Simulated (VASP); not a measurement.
Level of theory: r2SCAN meta-GGA, VASP's PBE PAW potentials (set 64) (plane waves; VASP 6.6.1). Each cell was relaxed at this level, without spin-orbit coupling.

Q: Which of these comes out without a gap?
A. Te, P3_121 (152)
B. MgS, Fm-3m (225)
C. W, Im-3m (229)
D. BaS3, P-42_1m (113)

A: C, W, Im-3m (229). The others have gaps of 0.49 eV (Te, P3_121 (152)), 1.74 eV (BaS3, P-42_1m (113)), 3.45 eV (MgS, Fm-3m (225)).
